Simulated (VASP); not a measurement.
# BCl2 in VASP: single point with PBE

Aim: the single point of BCl2 with PBE.

Everything below comes from runs of VASP 6.6.1. Logs are shortened: lines on timing, memory, paths and dates and some standing lists are left out, and cuts for length are marked.

## (1) The structure

The cell holds a sheet with vacuum, 3 atoms: a = 5.690 Å, b = 5.690 Å, c = 14.000 Å, α = 90.00°, β = 90.00°, γ = 90.00°.

The cell was built by a generator and needn't be a form met in nature.

## (2) Single point, PBE

INCAR reads:

```
SYSTEM = BCl2
  ALGO = Normal
  DIPOL = 0.5 0.5 0.500
  EDIFF = 1E-6
  ENCUT = 520
  GGA = PE
  IDIPOL = 3
  ISIF = 2
  ISMEAR = 0
  LASPH = .True.
  LCHARG = .True.
  LDIPOL = .True.
  LELF = .True.
  LREAL = .False.
  LVACPOTAV = .True.
  LVHAR = .True.
  LWAVE = .False.
  NBANDS = 16
  NELM = 60
  PREC = Accurate
  SIGMA = 0.1
```

KPOINTS reads:

```
k-points
0
Gamma
  4 4 1
  0 0 0
```

POSCAR reads:

```
BCl2
1.0
    5.6896340000      0.0000000000      0.0000000000
    0.0000000000      5.6896340000      0.0000000000
    0.0000000000      0.0000000000     14.0000000000
B Cl
1 2
Direct
    0.5000000000      0.5000000000      0.5000000000
    0.5000000000      0.0000000000      0.5000000000
    0.0000000000      0.5000000000      0.5000000000
```

Potentials or basis: VASP PAW PBE potentials, release 64 (B, Cl).

Command:

```
$ cat potpaw_PBE.64/B/POTCAR potpaw_PBE.64/Cl/POTCAR > POTCAR
$ mpirun -np 1 vasp_std > vasp.out
```

OUTCAR:

```text
SYSTEM = BCl2
   EDIFF = 1E-6
   ENCUT = 520
   GGA = PE
   ISIF = 2
   ISMEAR = 0
   LASPH = .True.
   LREAL = .False.
   NELM = 60
   PREC = Accurate

 ion  position               nearest neighbor table
   1  0.500  0.500  0.500-
   2  0.500  0.000  0.500-
   3  0.000  0.500  0.500-

  LATTYP: Found a simple tetragonal cell.
 ALAT       =     5.6896340000
 C/A-ratio  =     2.4606152171

  Lattice vectors:

 A1 = (   5.6896340000,   0.0000000000,   0.0000000000)
 A2 = (   0.0000000000,   5.6896340000,   0.0000000000)
 A3 = (   0.0000000000,   0.0000000000,  14.0000000000)

Analysis of symmetry for initial positions (statically):
=====================================================================
 Subroutine PRICEL returns:
 Original cell was already a primitive cell.

 Routine SETGRP: Setting up the symmetry group for a
 simple tetragonal supercell.

 Subroutine GETGRP returns: Found 16 space group operations
 (whereof 16 operations were pure point group operations)
 out of a pool of 16 trial point group operations.

The static configuration has the point symmetry D_4h.

Analysis of symmetry for dynamics (positions and initial velocities):
=====================================================================
 Subroutine PRICEL returns:
 Original cell was already a primitive cell.

 Routine SETGRP: Setting up the symmetry group for a
 simple tetragonal supercell.

 Subroutine GETGRP returns: Found 16 space group operations
 (whereof 16 operations were pure point group operations)
 out of a pool of 16 trial point group operations.

The dynamic configuration has the point symmetry D_4h.

 Subroutine INISYM returns: Found 16 space group operations
 (whereof 16 operations are pure point group operations),
 and found     1 'primitive' translations

----------------------------------------------------------------------------------------

                                     Primitive cell

  volume of cell :     453.2071

  direct lattice vectors                    reciprocal lattice vectors
     5.689634000  0.000000000  0.000000000     0.175758230  0.000000000  0.000000000
     0.000000000  5.689634000  0.000000000     0.000000000  0.175758230  0.000000000
     0.000000000  0.000000000 14.000000000     0.000000000  0.000000000  0.071428571

  length of vectors
     5.689634000  5.689634000 14.000000000     0.175758230  0.175758230  0.071428571

  position of ions in fractional coordinates (direct lattice)
     0.500000000  0.500000000  0.500000000
     0.500000000  0.000000000  0.500000000
     0.000000000  0.500000000  0.500000000

  ion indices of the primitive-cell ions
   primitive index   ion index
                 1           1
                 2           2
                 3           3

----------------------------------------------------------------------------------------

 KPOINTS: k-points

Automatic generation of k-mesh.
 Grid dimensions read from file:
 generate k-points for:    4    4    1

 Generating k-lattice:

  Cartesian coordinates                     Fractional coordinates (reciprocal lattice)
     0.043939557  0.000000000  0.000000000     0.250000000  0.000000000  0.000000000
     0.000000000  0.043939557  0.000000000     0.000000000  0.250000000  0.000000000
     0.000000000  0.000000000  0.071428571     0.000000000  0.000000000  1.000000000

  Length of vectors
     0.043939557  0.043939557  0.071428571

  Shift w.r.t. Gamma in fractional coordinates (k-lattice)
     0.000000000  0.000000000  0.000000000

 Subroutine IBZKPT returns following result:
 ===========================================

 Found      6 irreducible k-points:

 Following reciprocal coordinates:
            Coordinates               Weight
  0.000000  0.000000  0.000000      1.000000
  0.250000  0.000000  0.000000      4.000000
  0.500000  0.000000  0.000000      2.000000
  0.250000  0.250000  0.000000      4.000000
  0.500000  0.250000  0.000000      4.000000
  0.500000  0.500000  0.000000      1.000000
   k-points           NKPTS =      6   k-points in BZ     NKDIM =      6   number of bands    NBANDS=     16
   number of dos      NEDOS =    301   number of ions     NIONS =      3
   total plane-waves  NPLWV = 190512
   dimension x,y,z NGX =    42 NGY =   42 NGZ =  108
   dimension x,y,z NGXF=    84 NGYF=   84 NGZF=  216
   ions per type =               1   2
   NGX,Y,Z   is equivalent  to a cutoff of  12.27, 12.27, 12.82 a.u.
   NGXF,Y,Z  is equivalent  to a cutoff of  24.54, 24.54, 25.65 a.u.
 SYSTEM =  BCl2
   PREC   = accura    normal or accurate (medium, high low for compatibility)
   ISTART =      0    job   : 0-new  1-cont  2-samecut
   ICHARG =      2    charge: 1-file 2-atom 10-const
   ISPIN  =      1    spin polarized calculation?
   LNONCOLLINEAR =      F non collinear calculations
   LSORBIT =      F    spin-orbit coupling
   LASPH  =      T    aspherical Exc in radial PAW
   ENCUT  =  520.0 eV  38.22 Ry    6.18 a.u.  10.58 10.58 26.03*2*pi/ulx,y,z
   NELM   =     60;   NELMIN=  2; NELMDL= -5     # of ELM steps
   EDIFF  = 0.1E-05   stopping-criterion for ELM
   LREAL  =      F    real-space projection
   EDIFFG = 0.1E-04   stopping-criterion for IOM
   NSW    =      0    number of steps for IOM
   IBRION =     -1    ionic relax: 0-MD 1-quasi-New 2-CG
   NFREE  =      0    steps in history (QN), initial steepest desc. (CG)
   ISIF   =      2    stress and relaxation
   ISYM   =      2    0-nonsym 1-usesym 2-fastsym
   POTIM  = 0.5000    time-step for ionic-motion
   TEBEG  =    0.0;   TEEND  =   0.0 temperature during run
   PSTRESS=    0.0 pullay stress
   NELECT =      17.0000    total number of electrons
   NUPDOWN=      -1.0000    fix difference up-down
   EMIN   =  10.00;   EMAX   =-10.00  energy-range for DOS
   EFERMI =   0.00;   METHOD = LEGACY
   ISMEAR =     0;   SIGMA  =   0.10  broadening in eV -4-tet -1-fermi 0-gaus
   EFERMI_NEDOS =   21; number of points for ismear=-14 and -15
   IALGO  =     38    algorithm
   IMIX   =      4    mixing-type and parameters
     AMIX     =   0.40;   BMIX     =  1.00
     AMIX_MAG =   1.60;   BMIX_MAG =  1.00
  volume/ion in A,a.u.               =     151.07      1019.46
  Fermi-wavevector in a.u.,A,eV,Ry     =   0.548015  1.035598  4.086104  0.300320
  Thomas-Fermi vector in A             =   1.578520
   LORBIT       =      0    0 simple, 1 ext, 2 COOP (PROOUT), +10 PAW based schemes
   GGA     = PE    functional components
   LHFCALC =     F    Hartree Fock is set to
   AEXX    =    0.0000 exact exchange contribution
   IVDW    =     0    specifies the selected vdW correction
   LEPSILON=     F    determine dielectric tensor
   LRPA    =     F    only Hartree local field effects (RPA)
 non-spin polarized calculation
 Gauss-broadening in eV      SIGMA  =   0.10
  energy-cutoff  :      520.00
  volume of cell :      453.21
 maximum number of plane-waves:     12226
   NGX = 21   NGY = 21   NGZ = 53

 dipolmoment           0.000000      0.000000     -0.000000 electrons x Angstroem

 number of electron      17.0000002 magnetization

 dipolmoment           0.000000      0.000000      0.000000 electrons x Angstroem

 Free energy of the ion-electron system (eV)
  ---------------------------------------------------
  ext. energy  EPLUGINS =         0.00000000
  ---------------------------------------------------
  free energy    TOTEN  =        -5.53192167 eV

  energy without entropy =       -5.50116671  energy(sigma->0) =       -5.51654419

 E-fermi :  -6.5910     XC(G=0):  -2.1227

 val. band max:       -6.6517307745   @ k =   0.5000   0.2500   0.0000
 cond. band min:      -6.5898390655   @ k =   0.5000   0.0000   0.0000
 fundamental gap:      0.0618917090
 Fermi energy:        -6.5910472245

 k-point     1 :       0.0000    0.0000    0.0000
  band No.  band energies     occupation
      1     -19.2271      2.00000
      2     -19.0253      2.00000
      3     -10.2168      2.00000
      4      -8.4682      2.00000
      5      -8.4682      2.00000
      6      -7.2033      2.00000
[... 8 lines left out ...]
     15       1.5811      0.00000
     16       2.8965      0.00000

 k-point     2 :       0.2500    0.0000    0.0000
  band No.  band energies     occupation
      1     -19.1959      2.00000
      2     -19.0529      2.00000
      3     -10.5898      2.00000
      4      -8.4249      2.00000
      5      -7.6955      2.00000
      6      -7.1313      2.00000
[... 8 lines left out ...]
     15       1.9005      0.00000
     16       2.7972      0.00000

 k-point     3 :       0.5000    0.0000    0.0000
  band No.  band energies     occupation
      1     -19.1276      2.00000
      2     -19.1176      2.00000
      3     -10.8411      2.00000
      4      -8.3778      2.00000
      5      -7.0317      2.00000
      6      -7.0057      2.00000
[... 8 lines left out ...]
     15       1.9734      0.00000
     16       2.2192      0.00000

 k-point     4 :       0.2500    0.2500    0.0000
  band No.  band energies     occupation
      1     -19.1725      2.00000
      2     -19.0712      2.00000
      3     -10.8939      2.00000
      4      -7.9435      2.00000
      5      -7.4623      2.00000
      6      -7.0693      2.00000
[... 8 lines left out ...]
     15       2.2115      0.00000
     16       3.0891      0.00000

 k-point     5 :       0.5000    0.2500    0.0000
  band No.  band energies     occupation
      1     -19.1218      2.00000
      2     -19.1168      2.00000
      3     -11.1185      2.00000
      4      -7.7649      2.00000
      5      -7.2726      2.00000
      6      -6.9624      2.00000
[... 8 lines left out ...]
     15       2.1732      0.00000
     16       2.4689      0.00000

 k-point     6 :       0.5000    0.5000    0.0000
  band No.  band energies     occupation
      1     -19.1160      2.00000
      2     -19.1160      2.00000
      3     -11.3315      2.00000
      4      -7.3854      2.00000
      5      -7.2349      2.00000
      6      -6.9163      2.00000
[... 8 lines left out ...]
     15       2.5567      0.00000
     16       2.7552      0.00000

------------------------ aborting loop because EDIFF is reached ----------------------------------------

  FORCE on cell =-STRESS in cart. coord.  units (eV):
  Direction    XX          YY          ZZ          XY          YZ          ZX
  --------------------------------------------------------------------------------------
  -------------------------------------------------------------------------------------
  Total       -6.3750528     -6.3750528     -0.0227337      0.0000000     -0.0000000     -0.0000000
  in kB      -22.5370813    -22.5370813     -0.0803681      0.0000000     -0.0000000     -0.0000000
  external PRESSURE =     -15.0515102 kB  Pullay stress =       0.0000000 kB

 VOLUME and BASIS-vectors are now :
 -----------------------------------------------------------------------------
  energy-cutoff  :      520.00
  volume of cell :      453.21
      direct lattice vectors                 reciprocal lattice vectors
     5.689634000  0.000000000  0.000000000     0.175758230  0.000000000  0.000000000
     0.000000000  5.689634000  0.000000000     0.000000000  0.175758230  0.000000000
     0.000000000  0.000000000 14.000000000     0.000000000  0.000000000  0.071428571

 POSITION                                       TOTAL-FORCE (eV/Angst)
 -----------------------------------------------------------------------------------
      2.84482      2.84482      7.00000         0.000000      0.000000      0.000000
      2.84482      0.00000      7.00000         0.000000      0.000000      0.000000
      0.00000      2.84482      7.00000         0.000000      0.000000      0.000000
 -----------------------------------------------------------------------------------
    total drift:                                0.000000     -0.000000     -0.000000

  FREE ENERGIE OF THE ION-ELECTRON SYSTEM (eV)
  ---------------------------------------------------
  free  energy   TOTEN  =        -5.5319216748 eV

  energy  without entropy=       -5.5011667085  energy(sigma->0) =       -5.51654419

 vacuum level on the upper side and lower side of the slab         1.081         1.081
```

Wall time 76 s (1 thread of AMD EPYC 7R43 (Zen 3), shared host); peak memory 0.4 GiB.

What came out:

```
Free energy                     : -5.5319 eV
Band gap on the k mesh          : none (metal or under the smearing width)
Work function of the upper face : 7.67 eV
Work function of the lower face : 7.67 eV
```

Levels at points of the mesh, in eV from the Fermi level:
```
           k point  band 6  band 7  band 8  band 9  band 10  band 11
(0.00, 0.00, 0.00)   -0.61   -0.20   -0.20   -0.20     2.54     4.21
(0.50, 0.00, 0.00)   -0.41   -0.34   -0.33    0.00     2.35     2.49
(0.50, 0.50, 0.00)   -0.33   -0.33    0.09    0.52     2.13     2.31
```

Caveat: an odd number of electrons without spin polarisation forces a metal; a magnetic or distorted state may lie lower.
